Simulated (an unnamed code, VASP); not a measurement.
# TiSeS (1T-TiSSe monolayer) in two plane-wave programs, part 2 of 2

Wanted: the spread between two codes on one cell, functional and k mesh. Of the first pair: The structure shown is the start of the unnamed-code relaxation below; VASP solves that cell, so the two are compared at the walk's first step.

VASP 6.6.1 and the unnamed code.

So far: The starting structure; the unnamed code: relaxation, PBE; VASP: single point, PBE, start cell, pair 1.

## Step 3: VASP: single point, PBE, start cell, pair 1 (continued)

Level of this step: PBE, no spin polarisation; plane waves and PAW (Se, Ti_sv, S) (VASP).

Numbers of over 12 decimals in the logs are rounded to 6 here.

OUTCAR, selected parts (step 3):

```text
ion  position               nearest neighbor table
   1  0.667  0.333  0.264-   2 2.66   2 2.66   2 2.66
   2  0.000  0.000  0.322-   3 2.51   3 2.51   3 2.51   1 2.66   1 2.66   1 2.66
   3  0.333  0.667  0.371-   2 2.51   2 2.51   2 2.51

  LATTYP: Found a hexagonal cell.
 ALAT       =     3.4750000000
 C/A-ratio  =     8.7221936691

 Subroutine GETGRP returns: Found  6 space group operations
 (whereof  6 operations were pure point group operations)

The static configuration has the point symmetry C_3v.

 Found     12 irreducible k-points:

   k-points           NKPTS =     12   k-points in BZ     NKDIM =     12   number of bands    NBANDS=     18

   dimension x,y,z NGX =    24 NGY =   24 NGZ =  200
   dimension x,y,z NGXF=    48 NGYF=   48 NGZF=  400

   ENCUT  =  400.0 eV  29.40 Ry    5.42 a.u.   5.67  5.67 49.43*2*pi/ulx,y,z

   NELECT =      24.0000    total number of electrons

 k-points in reciprocal lattice and weights: Automatic mesh
   0.00000000  0.00000000  0.00000000       0.012
   0.11111111 -0.00000000  0.00000000       0.074
   0.22222222  0.00000000  0.00000000       0.074
   0.33333333  0.00000000  0.00000000       0.074
   0.44444444  0.00000000  0.00000000       0.074
   0.11111111  0.11111111  0.00000000       0.074
   0.22222222  0.11111111  0.00000000       0.148
   0.33333333  0.11111111  0.00000000       0.148
   0.44444444  0.11111111  0.00000000       0.074
   0.22222222  0.22222222  0.00000000       0.074
   0.33333333  0.22222222  0.00000000       0.148
   0.33333333  0.33333333  0.00000000       0.025

 dipolmoment           0.000000      0.000000      0.019490 electrons x Angstroem

 average (electrostatic) potential at core
       1 -61.3890       2 -85.3756       3 -94.6657

 E-fermi :  -3.5233

 k-point     1 :       0.0000    0.0000    0.0000
  band No.  band energies     occupation
    ...
      6     -15.9790      2.00000
      7      -7.8729      2.00000
      8      -5.4703      2.00000
      9      -5.4703      2.00000
     10      -5.1851      2.00000
     11      -2.9733      0.00003
     12      -2.9733      0.00003
     13      -2.9273      0.00001
     14      -2.9273      0.00001
     15      -2.7612      0.00000
    ...

 k-point     2 :       0.1111   -0.0000    0.0000
  band No.  band energies     occupation
    ...
      8      -6.0107      2.00000
      9      -5.4536      2.00000
     10      -4.8327      2.00000
     11      -4.1006      1.99998
     12      -3.5667      1.40840
     13      -2.9039      0.00001
     14      -2.3982      0.00000
     15      -2.3591      0.00000
     16      -0.8431      0.00000
     17      -0.4805      0.00000
    ...

 k-point     3 :       0.2222    0.0000    0.0000
  band No.  band energies     occupation
    ...
      8      -6.6633      2.00000
      9      -5.6779      2.00000
     10      -5.4602      2.00000
     11      -4.7477      2.00000
     12      -4.0370      1.99993
     13      -3.1216      0.00065
     14      -2.1335      0.00000
     15      -2.1076      0.00000
     16      -1.0798      0.00000
     17      -0.5615      0.00000
    ...

  Total       -1.9801116     -1.9801112     -4.6087568      0.0000000      0.0000000      0.0000000
  in kB      -10.0087423    -10.0087405    -23.2955853      0.0000000      0.0000000      0.0000000
  external PRESSURE =     -14.4376894 kB  Pullay stress =       0.0000000 kB

  energy-cutoff  :      400.00
  volume of cell :      316.97
      direct lattice vectors                 reciprocal lattice vectors
     3.475000000  0.000000000  0.000000000     0.287769784  0.166143978  0.000000000
    -1.737500000  3.009438000  0.000000000     0.000000000  0.332287955  0.000000000
     0.000000000  0.000000000 30.309623000     0.000000000  0.000000000  0.032992822

 POSITION                                       TOTAL-FORCE (eV/Angst)
 -----------------------------------------------------------------------------------
      1.73750      1.00315      8.00000        -0.000000      0.000000      1.222116
      0.00000      0.00000      9.74654        -0.000000     -0.000000      0.363206
     -0.00000      2.00629     11.25481         0.000000      0.000000     -1.585322
 -----------------------------------------------------------------------------------
    total drift:                               -0.000000      0.000000     -0.000713

  FREE ENERGIE OF THE ION-ELECTRON SYSTEM (eV)
  ---------------------------------------------------
  free  energy   TOTEN  =       -18.8852260547 eV

  energy  without entropy=      -18.8738830959  energy(sigma->0) =      -18.87955458

 vacuum level on the upper side and lower side of the slab         2.228         1.891

 total charge
# of ion       s       p       d       tot
------------------------------------------
    1        1.480   2.289   0.028   3.797
    2        2.167   6.138   1.747  10.052
    3        1.357   2.325   0.000   3.682
--------------------------------------------------
tot          5.004  10.752   1.775  17.531

[... 3 further parts left out ...]
```

## Step 4: Comparison

Known differences besides the potentials themselves: the unnamed code cuts the interaction across the vacuum, VASP repeats the sheet with a dipole correction (LDIPOL); the data sets hold 34 valence electrons in the unnamed code (on its default PAW (the set named soft_2) files) and 24 in VASP; the cutoff is 420 eV in the unnamed code and 400 eV in VASP. Total energies have different zeros and are not compared.

Forces (eV/Å; atoms numbered as in POSCAR):

```csv
atom,"unnamed code x, y, z","VASP x, y, z"
Se1,"0.000, 0.000, 1.239","0.000, 0.000, 1.222"
Ti2,"0.000, 0.000, 0.361","0.000, 0.000, 0.363"
S3,"0.000, 0.000, -1.601","0.000, 0.000, -1.585"
```

The forces differ by 7.8 meV/Å r.m.s., which is 1.1 % of the r.m.s. force of 0.678 eV/Å (both taken over all components). Where the cell holds vacuum, a pressure given here is an average over it and none of the material.

## Step 5: unnamed code: relaxation, PBE

This run makes the geometry at which the two programs are then compared.

The structure compared here is the end of the unnamed-code relaxation.

This is the run of step 2 again, met here at its other cell.

## Step 6: VASP: single point, PBE, relaxed cell, pair 2

The same cell, functional, mesh and smearing now go to VASP, with its own data sets.

Input file INCAR:

```
SYSTEM = TiSeS
PREC = Accurate
ENCUT = 400
EDIFF = 1E-06
NELM = 120
ISMEAR = -1
SIGMA = 0.05
LREAL = .FALSE.
ALGO = Normal
GGA = PE
NBANDS = 18
LASPH = .TRUE.
LORBIT = 11
LWAVE = .FALSE.
LCHARG = .FALSE.
ISIF = 2
LDIPOL = .TRUE.
IDIPOL = 3
DIPOL = 0.5 0.5 0.319
LVHAR = .TRUE.
GGA_COMPAT = .FALSE.
NELMDL = -8
```

Input file POSCAR:

```
TiSeS
1.0
    3.4733568627      0.0000000000      0.0000000000
   -1.7366784313      3.0080152795      0.0000000000
    0.0000000000      0.0000000000     30.3096229010
Se Ti S
1 1 1
Direct
    0.6666666667      0.3333333333      0.2684128866
    0.0000000000      0.0000000000      0.3221210317
    0.3333333333      0.6666666667      0.3663024170
```

Input file KPOINTS:

```
Automatic mesh
0
Gamma
9 9 1
0 0 0
```

PAW data sets: Se, Ti_sv and S (PBE family, release 64).

Launch:

```bash
$ mpirun -np 1 vasp_std
```

What it wrote:

```text
[... set-up lines as in an earlier step ...]
 entering main loop
       N       E                     dE             d eps       ncg     rms          rms(c)
DAV:   1     0.160259936919E+03    0.16026E+03   -0.95360E+03   536   0.822E+02
DAV:   2     0.251198508857E+01   -0.15775E+03   -0.15141E+03   554   0.229E+02
DAV:   3    -0.215768902819E+02   -0.24089E+02   -0.23981E+02   772   0.816E+01
DAV:   4    -0.225361440138E+02   -0.95925E+00   -0.95749E+00   606   0.160E+01
[...]
DAV:  28    -0.191007692131E+02   -0.14226E-05   -0.26214E-08   326   0.631E-04    0.350E-04
DAV:  29    -0.191007702468E+02   -0.10337E-05   -0.21434E-08   324   0.474E-04    0.318E-04
DAV:  30    -0.191007706132E+02   -0.36643E-06   -0.51922E-09   290   0.310E-04
   1 F= -.19100771E+02 E0= -.19097848E+02  d E =-.584523E-02
```

Parts of OUTCAR (step 6):

```text
  Total       -0.0462326     -0.0462326     -0.0369750     -0.0000000      0.0000000      0.0000000
  in kB       -0.2339102     -0.2339102     -0.1870718     -0.0000000      0.0000000      0.0000000
  external PRESSURE =      -0.2182974 kB  Pullay stress =       0.0000000 kB

 POSITION                                       TOTAL-FORCE (eV/Angst)
 -----------------------------------------------------------------------------------
      1.73668      1.00267      8.13549         0.000000     -0.000000     -0.017049
      0.00000      0.00000      9.76337         0.000000     -0.000000     -0.004096
     -0.00000      2.00534     11.10249        -0.000000      0.000000      0.021145
 -----------------------------------------------------------------------------------
    total drift:                               -0.000000     -0.000000     -0.000538

  FREE ENERGIE OF THE ION-ELECTRON SYSTEM (eV)
  ---------------------------------------------------
  free  energy   TOTEN  =       -19.1007706132 eV

  energy  without entropy=      -19.0949253855  energy(sigma->0) =      -19.09784800

[... 1 part as in an earlier step ...]

[... 2 further parts left out ...]
[key lines of the parts left out:]
E-fermi :  -3.4050
```

## Step 7: Differences

What differs besides the data sets and the points named for the pairs above, as far as they apply: the data sets hold 34 valence electrons in the unnamed code (on its default PAW (the set named soft_2) files) and 24 in VASP. Total energies have different zeros and are not compared.

The largest component of a force difference here is 20 meV/Å. Where the cell holds vacuum, a pressure given here is an average over it and none of the material.

## Step 8: Results

| Item | Value |
| --- | --- |
| r.m.s. force difference (single point, PBE, start cell, pair 1) | 1.1 % of the r.m.s. force |
| r.m.s. force difference (single point, PBE, relaxed cell, pair 2) | 9.3 meV/Å |

**Reading.** The r.m.s. force difference is 9.3 meV/Å (single point, PBE, relaxed cell, pair 2), within the 12 meV/Å picked in this series as the mark of a large difference. The data sets hold unlike numbers of valence electrons (34 in the unnamed code and 24 in VASP), so part of the differences may come from the potentials. Such differences can come from data sets, numerical settings and the points named under the comparisons, not from the functional's error against experiment.

[Lines on the potential files, build, host, timing and source positions are cut from VASP's logs without a mark.]

[Logs are printed without paths, hosts, clocks, repeated set-up lines and the standing remarks that a program may print on its own settings, such as how far it seeks lower states.]

[Hosts, paths, dates, database ids (printed as entryN), source tags and the programs' standing remarks are cut or masked in the printed files.]

[VASP runs that did not converge can be left out without a line of their own.]
